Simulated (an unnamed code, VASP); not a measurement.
# Te2Pt in two plane-wave programs

Aim: how closely do two programs agree when they are given the same cell, functional and k mesh? The cell is taken from a series of runs on this material, whose earlier steps may have relaxed, scaled, displaced or heated it; both programs get it as it stands.

Method: plane waves, with VASP 6.6.1 beside it; PBE, in the unnamed code.

## (1) The starting structure

The cell holds 3 atoms: 1 Pt and 2 Te. Cell: a = 3.865 Å, b = 3.865 Å, c = 31.000 Å, α = 90.0°, β = 90.0°, γ = 120.0°. Vacuum lies along c.

As a file:

```cif
data_structure
_symmetry_space_group_name_H-M 'P 1'
_symmetry_Int_Tables_number 1
_cell_length_a 3.8645
_cell_length_b 3.8645
_cell_length_c 31.0000
_cell_angle_alpha 90.000
_cell_angle_beta 90.000
_cell_angle_gamma 120.000
_cell_volume 400.95
loop_
_atom_site_label
_atom_site_type_symbol
_atom_site_fract_x
_atom_site_fract_y
_atom_site_fract_z
_atom_site_occupancy
Pt1 Pt 0.33333 0.66667 0.32258 1
Te2 Te 0.66667 0.33333 0.37307 1
Te3 Te 0.66667 0.33333 0.27209 1
```

## (2) VASP: zone-centre phonons, PBE

Second derivatives magnify differences that forces hide, and they need a tight electronic threshold.

Lines of VASP's logs that name or quote its potential files are left out.

INCAR

```
SYSTEM = Te2Pt
PREC = Accurate
ENCUT = 500
EDIFF = 1E-08
NELM = 120
ISMEAR = 1
SIGMA = 0.2
LREAL = .FALSE.
ALGO = Normal
GGA = PE
NBANDS = 17
LASPH = .TRUE.
LORBIT = 11
LWAVE = .FALSE.
LCHARG = .FALSE.
ISIF = 2
IBRION = 8
GGA_COMPAT = .FALSE.
NELMDL = -8
KPAR = 2
```

POSCAR

```
Te2Pt
1.0
    3.8645415981      0.0000000000      0.0000000000
   -1.9322707991      3.3467911980      0.0000000000
    0.0000000000      0.0000000000     31.0000000000
Pt Te
1 2
Direct
    0.3333333333      0.6666666667      0.3225806452
    0.6666666666      0.3333333334      0.3730738880
    0.6666666666      0.3333333334      0.2720874024
```

KPOINTS

```
Automatic mesh
0
Gamma
12 12 1
0 0 0
```

The projector-augmented-wave data sets are Pt and Te (PBE family, release 64).

Started as:

```console
> mpirun -np 2 vasp_std
```

Numbers of over 12 decimals in the logs are rounded to 6 here.

The program printed:

```text
[banner, memory and clock lines left out]
running    2 mpi-ranks, on    1 nodes
 distrk:  each k-point on    1 cores,    2 groups
 distr:  one band on    1 cores,    1 groups

 POSCAR found type information on POSCAR PtTe
 POSCAR found :  2 types and       3 ions
 LDA part: xc-table for (Slater+PW92), standard interpolation
 POSCAR, INCAR and KPOINTS ok, starting setup
 FFT: planning ... GRIDC
 FFT: planning ... GRID_SOFT
 FFT: planning ... GRID
 WAVECAR not read
 entering main loop
       N       E                     dE             d eps       ncg     rms          rms(c)
DAV:   1     0.158794847998E+03    0.15879E+03   -0.63848E+03   646   0.863E+02
DAV:   2     0.556879238303E+01   -0.15323E+03   -0.14489E+03  1042   0.144E+02
DAV:   3    -0.125633986003E+02   -0.18132E+02   -0.17849E+02   825   0.611E+01
DAV:   4    -0.129200785367E+02   -0.35668E+00   -0.35619E+00   943   0.102E+01
DAV:   5    -0.129248412659E+02   -0.47627E-02   -0.47625E-02  1022   0.117E+00
DAV:   6    -0.129249130650E+02   -0.71799E-04   -0.71799E-04   968   0.104E-01
DAV:   7    -0.129249156247E+02   -0.25597E-05   -0.25597E-05  1053   0.177E-02
DAV:   8    -0.129249156852E+02   -0.60460E-07   -0.60282E-07   968   0.206E-03    0.132E+01
DAV:   9    -0.126997584352E+02    0.22516E+00   -0.14261E+00   658   0.937E+00    0.814E+00
DAV:  10    -0.127405542774E+02   -0.40796E-01   -0.13051E+00   763   0.968E+00    0.275E+00
DAV:  11    -0.125842348701E+02    0.15632E+00   -0.56051E-01   712   0.616E+00    0.398E-01
DAV:  12    -0.125867565390E+02   -0.25217E-02   -0.38971E-02   840   0.115E+00    0.287E-01
DAV:  13    -0.125860845605E+02    0.67198E-03   -0.23477E-03   840   0.379E-01    0.134E-01
DAV:  14    -0.125860744882E+02    0.10072E-04   -0.96478E-05   881   0.644E-02    0.697E-02
[...]
DAV:  24    -0.125862033169E+02   -0.69364E-06   -0.36618E-08   653   0.578E-04    0.927E-04
DAV:  25    -0.125862035772E+02   -0.26030E-06   -0.27916E-09   670   0.371E-04    0.260E-04
DAV:  26    -0.125862038093E+02   -0.23210E-06   -0.40435E-09   607   0.336E-04    0.312E-04
DAV:  27    -0.125862038693E+02   -0.60030E-07    0.58838E-11   673   0.108E-04    0.187E-04
DAV:  28    -0.125862039772E+02   -0.10794E-06   -0.15479E-09   640   0.233E-04    0.177E-04
DAV:  29    -0.125862039984E+02   -0.21210E-07    0.22389E-10   672   0.958E-05    0.104E-04
DAV:  30    -0.125862040193E+02   -0.20837E-07    0.16904E-10   652   0.130E-04    0.275E-05
DAV:  31    -0.125862040283E+02   -0.90031E-08    0.40026E-10   614   0.319E-05
   1 F= -.12586204E+02 E0= -.12585023E+02  d E =-.354200E-02
 Linear response reoptimize wavefunctions to high precision
DAV:   1    -0.125862040355E+02   -0.72180E-08    0.38198E-10   532   0.170E-05
DAV:   2    -0.125862040355E+02   -0.26375E-10    0.41520E-10   608   0.600E-06
 Linear response DOF=           4
 Linear response progress:
  Degree of freedom:   1/  4
       N       E                     dE             d eps       ncg     rms          rms(c)
RMM:   1    -0.259004370021E+00   -0.25900E+00   -0.27532E-01  4582   0.327E+00
RMM:   2    -0.254714820997E+00    0.42895E-02   -0.62692E-03  3864   0.462E-01    0.164E-01
RMM:   3    -0.254849296640E+00   -0.13448E-03   -0.27766E-04  3830   0.106E-01    0.100E-01
RMM:   4    -0.255480294303E+00   -0.63100E-03   -0.43599E-04  3981   0.116E-01    0.182E-02
RMM:   5    -0.255411001540E+00    0.69293E-04   -0.23330E-05  4026   0.308E-02    0.793E-03
RMM:   6    -0.255394673291E+00    0.16328E-04   -0.39746E-06  4106   0.107E-02    0.169E-03
RMM:   7    -0.255382969082E+00    0.11704E-04   -0.32311E-06  4274   0.476E-03    0.102E-03
RMM:   8    -0.255373055893E+00    0.99132E-05   -0.41132E-06  4161   0.153E-03    0.211E-04
RMM:   9    -0.255371657684E+00    0.13982E-05   -0.13718E-07  4480   0.418E-04    0.122E-04
RMM:  10    -0.255371253038E+00    0.40465E-06   -0.12303E-07  4317   0.195E-04    0.295E-05
RMM:  11    -0.255371595896E+00   -0.34286E-06   -0.43014E-08  4600   0.528E-05    0.134E-05
RMM:  12    -0.255371807069E+00   -0.21117E-06   -0.27238E-08  4463   0.248E-05    0.505E-06
RMM:  13    -0.255371838073E+00   -0.31003E-07   -0.87749E-09  4507   0.156E-05    0.166E-06
RMM:  14    -0.255371830329E+00    0.77434E-08   -0.14528E-08  4386   0.603E-06    0.707E-07
 first order change of Fermi-energy   0.17102E-03
 force on displaced ion       1 direction 1 :  -5.792  -0.005   0.000
 Linear response progress:
  Degree of freedom:   2/  4
       N       E                     dE             d eps       ncg     rms          rms(c)
RMM:   1    -0.287606951904E+00   -0.28761E+00   -0.26140E-01  1218   0.320E+00
RMM:   2    -0.282700782679E+00    0.49062E-02   -0.63709E-03  1007   0.493E-01    0.201E-01
RMM:   3    -0.282845994066E+00   -0.14521E-03   -0.56307E-04  1111   0.119E-01    0.118E-01
RMM:   4    -0.282941639922E+00   -0.95646E-04   -0.30049E-04  1114   0.711E-02    0.787E-02
RMM:   5    -0.283226190468E+00   -0.28455E-03   -0.14183E-04  1128   0.597E-02    0.773E-03
RMM:   6    -0.283217104064E+00    0.90864E-05   -0.37262E-06  1114   0.117E-02    0.516E-03
RMM:   7    -0.283193126507E+00    0.23978E-04   -0.24611E-06  1113   0.817E-03    0.141E-03
RMM:   8    -0.283196945529E+00   -0.38190E-05   -0.42950E-07  1119   0.333E-03    0.974E-04
RMM:   9    -0.283192462176E+00    0.44834E-05   -0.19058E-07  1147   0.108E-03    0.406E-04
RMM:  10    -0.283192252175E+00    0.21000E-06    0.48191E-09  1138   0.567E-04    0.165E-04
RMM:  11    -0.283192835412E+00   -0.58324E-06   -0.26441E-09  1160   0.306E-04    0.380E-05
RMM:  12    -0.283192838223E+00   -0.28105E-08   -0.45841E-09  1198   0.702E-05    0.360E-05
 first order change of Fermi-energy  -0.21303E-03
 force on displaced ion       1 direction 3 :  -0.000   0.000  -5.055
 Linear response progress:
  Degree of freedom:   3/  4
       N       E                     dE             d eps       ncg     rms          rms(c)
RMM:   1    -0.407636957363E-01   -0.40764E-01    0.29430E-02  6192   0.103E+00
RMM:   2    -0.402518421816E-01    0.51185E-03   -0.18668E-03  4119   0.219E-01    0.749E-02
RMM:   3    -0.401662704046E-01    0.85572E-04   -0.13560E-04  4110   0.592E-02    0.476E-02
RMM:   4    -0.400925825674E-01    0.73688E-04   -0.39245E-05  4282   0.274E-02    0.155E-02
RMM:   5    -0.400732789672E-01    0.19304E-04   -0.57343E-06  4422   0.867E-03    0.446E-03
RMM:   6    -0.400714140811E-01    0.18649E-05    0.64283E-07  4489   0.333E-03    0.210E-03
RMM:   7    -0.400711680068E-01    0.24607E-06    0.43666E-07  4478   0.121E-03    0.112E-03
RMM:   8    -0.400707663620E-01    0.40164E-06    0.59823E-07  4501   0.498E-04    0.210E-04
RMM:   9    -0.400707476635E-01    0.18698E-07    0.10725E-08  4538   0.317E-04    0.870E-05
RMM:  10    -0.400706912877E-01    0.56376E-07    0.70904E-08  4485   0.103E-04    0.146E-05
RMM:  11    -0.400707048511E-01   -0.13563E-07   -0.24775E-08  4643   0.293E-05    0.855E-06
RMM:  12    -0.400707199953E-01   -0.15144E-07   -0.10447E-09  4581   0.122E-05    0.445E-06
RMM:  13    -0.400707352658E-01   -0.15271E-07   -0.99632E-10  4428   0.889E-06    0.137E-06
RMM:  14    -0.400707340319E-01    0.12338E-08   -0.18020E-09  4190   0.420E-06    0.502E-07
 first order change of Fermi-energy   0.60890E-05
 force on displaced ion       2 direction 1 :  -3.332  -0.001  -0.004
 Linear response progress:
  Degree of freedom:   4/  4
       N       E                     dE             d eps       ncg     rms          rms(c)
RMM:   1    -0.763147232117E-01   -0.76315E-01    0.35900E-02  1496   0.102E+00
RMM:   2    -0.760269676315E-01    0.28776E-03   -0.17199E-03  1042   0.225E-01    0.200E-01
RMM:   3    -0.758704980428E-01    0.15647E-03   -0.29289E-04  1128   0.838E-02    0.125E-01
RMM:   4    -0.758664345292E-01    0.40635E-05   -0.34984E-04  1152   0.726E-02    0.816E-02
RMM:   5    -0.757277830463E-01    0.13865E-03   -0.98441E-05  1138   0.421E-02    0.156E-02
RMM:   6    -0.757278040953E-01   -0.21049E-07   -0.28784E-06  1125   0.100E-02    0.111E-02
RMM:   7    -0.757341825547E-01   -0.63785E-05   -0.26755E-06  1142   0.885E-03    0.454E-03
RMM:   8    -0.757334327681E-01    0.74979E-06   -0.50937E-07  1149   0.464E-03    0.948E-04
RMM:   9    -0.757341484647E-01   -0.71570E-06   -0.94530E-09  1152   0.110E-03    0.589E-04
RMM:  10    -0.757354773289E-01   -0.13289E-05   -0.12784E-08  1155   0.556E-04    0.307E-04
RMM:  11    -0.757367704991E-01   -0.12932E-05    0.24961E-08  1158   0.302E-04    0.138E-04
RMM:  12    -0.757386405859E-01   -0.18701E-05   -0.74558E-08  1179   0.352E-04    0.102E-04
RMM:  13    -0.757393144770E-01   -0.67389E-06   -0.18556E-07  1196   0.173E-04    0.839E-05
RMM:  14    -0.757401210615E-01   -0.80658E-06   -0.98268E-08  1190   0.154E-04    0.365E-05
RMM:  15    -0.757401726610E-01   -0.51600E-07   -0.17513E-07  1235   0.886E-05    0.232E-05
RMM:  16    -0.757401908302E-01   -0.18169E-07   -0.88542E-08  1208   0.360E-05    0.136E-05
RMM:  17    -0.757402105047E-01   -0.19674E-07   -0.61676E-08  1251   0.440E-05    0.401E-06
RMM:  18    -0.757402112576E-01   -0.75286E-09   -0.49664E-08  1114   0.151E-05    0.292E-06
 first order change of Fermi-energy  -0.10130E+01
 force on displaced ion       2 direction 3 :  -0.000   0.000  -6.916
 Linear response finished
```

OUTCAR, selected parts (step 2):

```text
ion  position               nearest neighbor table
   1  0.333  0.667  0.323-   2 2.73   3 2.73   2 2.73   3 2.73   2 2.73   3 2.73
   2  0.667  0.333  0.373-   1 2.73   1 2.73   1 2.73   3 3.13
   3  0.667  0.333  0.272-   1 2.73   1 2.73   1 2.73   2 3.13

  LATTYP: Found a hexagonal cell.
 ALAT       =     3.8645415981
 C/A-ratio  =     8.0216499714

 Subroutine GETGRP returns: Found 12 space group operations
 (whereof  6 operations were pure point group operations)

The static configuration has the point symmetry C_3v.
 The point group associated with its full space group is D_3h.

 Found     19 irreducible k-points:

   k-points           NKPTS =     19   k-points in BZ     NKDIM =     19   number of bands    NBANDS=     17

   dimension x,y,z NGX =    28 NGY =   28 NGZ =  240
   dimension x,y,z NGXF=    56 NGYF=   56 NGZF=  480

   ENCUT  =  500.0 eV  36.75 Ry    6.06 a.u.   7.05  7.05 56.52*2*pi/ulx,y,z

   NELECT =      22.0000    total number of electrons

 k-points in reciprocal lattice and weights: Automatic mesh
   0.00000000  0.00000000  0.00000000       0.007
   0.08333333 -0.00000000  0.00000000       0.042
   0.16666667 -0.00000000  0.00000000       0.042
   0.25000000 -0.00000000  0.00000000       0.042
   0.33333333  0.00000000  0.00000000       0.042
   0.41666667  0.00000000  0.00000000       0.042
   0.50000000 -0.00000000  0.00000000       0.021
   0.08333333  0.08333333  0.00000000       0.042
   0.16666667  0.08333333  0.00000000       0.083
[...]
0.33333333  0.25000000  0.00000000       0.083
   0.33333333  0.33333333  0.00000000       0.014

 average (electrostatic) potential at core
       1 -76.2523       2 -97.1306       3 -97.1306

  Total        0.4353777      0.4353777     -0.0769253     -0.0000000      0.0000000      0.0000000
  in kB        1.7397566      1.7397566     -0.3073911     -0.0000000      0.0000000      0.0000000
  external PRESSURE =       1.0573740 kB  Pullay stress =       0.0000000 kB

  energy-cutoff  :      500.00
  volume of cell :      400.95
      direct lattice vectors                 reciprocal lattice vectors
     3.864541598  0.000000000  0.000000000     0.258762902  0.149396831  0.000000000
    -1.932270799  3.346791198  0.000000000     0.000000000  0.298793663  0.000000000
     0.000000000  0.000000000 31.000000000     0.000000000  0.000000000  0.032258065

 POSITION                                       TOTAL-FORCE (eV/Angst)
 -----------------------------------------------------------------------------------
     -0.00000      2.23119     10.00000         0.000000     -0.000000     -0.000000
      1.93227      1.11560     11.56529        -0.000000      0.000000     -0.020066
      1.93227      1.11560      8.43471        -0.000000      0.000000      0.020066
 -----------------------------------------------------------------------------------
    total drift:                                0.000001     -0.000000      0.000008

 Eigenvectors and eigenvalues of the dynamical matrix
 ----------------------------------------------------

   1 f  =    4.652603 THz    29.233168 2PiTHz  155.194135 cm-1    19.241612 meV
             X         Y         Z           dx          dy          dz
     -0.000000  2.231194 10.000000    -0.000000    0.000000    0.000000
      1.932271  1.115597 11.565291     0.000000    0.000000   -0.707107
      1.932271  1.115597  8.434709     0.000000   -0.000000    0.707107

   2 f  =    3.578692 THz    22.485583 2PiTHz  119.372308 cm-1    14.800273 meV
             X         Y         Z           dx          dy          dz
     -0.000000  2.231194 10.000000     0.245888   -0.711404    0.000000
      1.932271  1.115597 11.565291    -0.152078    0.439993   -0.000000
      1.932271  1.115597  8.434709    -0.152078    0.439993   -0.000000

   3 f  =    3.578692 THz    22.485583 2PiTHz  119.372308 cm-1    14.800273 meV
             X         Y         Z           dx          dy          dz
     -0.000000  2.231194 10.000000     0.711404    0.245888   -0.000000
      1.932271  1.115597 11.565291    -0.439993   -0.152078   -0.000000
      1.932271  1.115597  8.434709    -0.439993   -0.152078   -0.000000

   4 f  =    3.343410 THz    21.007265 2PiTHz  111.524157 cm-1    13.827227 meV
             X         Y         Z           dx          dy          dz
     -0.000000  2.231194 10.000000    -0.000000    0.000000    0.752688
      1.932271  1.115597 11.565291     0.000000    0.000000   -0.465543
      1.932271  1.115597  8.434709     0.000000   -0.000000   -0.465543

   5 f  =    2.685516 THz    16.873593 2PiTHz   89.579163 cm-1    11.106396 meV
             X         Y         Z           dx          dy          dz
     -0.000000  2.231194 10.000000     0.000000   -0.000000   -0.000000
      1.932271  1.115597 11.565291    -0.231000    0.668311    0.000000
      1.932271  1.115597  8.434709     0.231000   -0.668311   -0.000000

   6 f  =    2.685516 THz    16.873593 2PiTHz   89.579163 cm-1    11.106396 meV
             X         Y         Z           dx          dy          dz
     -0.000000  2.231194 10.000000     0.000000   -0.000000    0.000000
      1.932271  1.115597 11.565291    -0.668311   -0.231000   -0.000000
      1.932271  1.115597  8.434709     0.668311    0.231000    0.000000

   7 f/i=    0.000729 THz     0.004583 2PiTHz    0.024331 cm-1     0.003017 meV
             X         Y         Z           dx          dy          dz
     -0.000000  2.231194 10.000000    -0.495068    0.433995    0.000000
      1.932271  1.115597 11.565291    -0.400226    0.350853    0.000000
      1.932271  1.115597  8.434709    -0.400226    0.350853    0.000000

   8 f/i=    0.000729 THz     0.004583 2PiTHz    0.024331 cm-1     0.003017 meV
             X         Y         Z           dx          dy          dz
     -0.000000  2.231194 10.000000    -0.433995   -0.495068   -0.000000
      1.932271  1.115597 11.565291    -0.350853   -0.400226   -0.000000
      1.932271  1.115597  8.434709    -0.350853   -0.400226   -0.000000

   9 f/i=    0.000738 THz     0.004640 2PiTHz    0.024633 cm-1     0.003054 meV
             X         Y         Z           dx          dy          dz
     -0.000000  2.231194 10.000000     0.000000    0.000000   -0.658377
      1.932271  1.115597 11.565291     0.000000    0.000000   -0.532231
      1.932271  1.115597  8.434709     0.000000    0.000000   -0.532231

 ELASTIC MODULI CONTR FROM IONIC RELAXATION (kBar)
 Direction    XX          YY          ZZ          XY          YZ          ZX
 --------------------------------------------------------------------------------
 XX        -117.7019    -54.1950   -138.0180      0.0000      0.0000      0.0000
 YY         -54.1950   -117.7019   -138.0180      0.0000     -0.0000      0.0000
 ZZ        -138.0180   -138.0180   -221.6323      0.0000     -0.0000      0.0000
 XY           0.0000      0.0000      0.0000    -31.7535      0.0000     -0.0000
 YZ           0.0000     -0.0000     -0.0000     -0.0000    -68.7056      0.0000
 ZX           0.0000     -0.0000      0.0000     -0.0000      0.0000    -66.0868
 --------------------------------------------------------------------------------
```

Energies printed during the response cycles are not total energies of the cell.

[end of part 1 of 2]

[Lines on the potential files, build, host, timing and source positions are cut from VASP's logs without a mark.]

[Logs are printed without paths, hosts, clocks, repeated set-up lines and the standing remarks that a program may print on its own settings, such as how far it seeks lower states.]

[Hosts, paths, dates, database ids (printed as entryN), source tags and the programs' standing remarks are cut or masked in the printed files.]

[VASP runs that did not converge can be left out without a line of their own.]
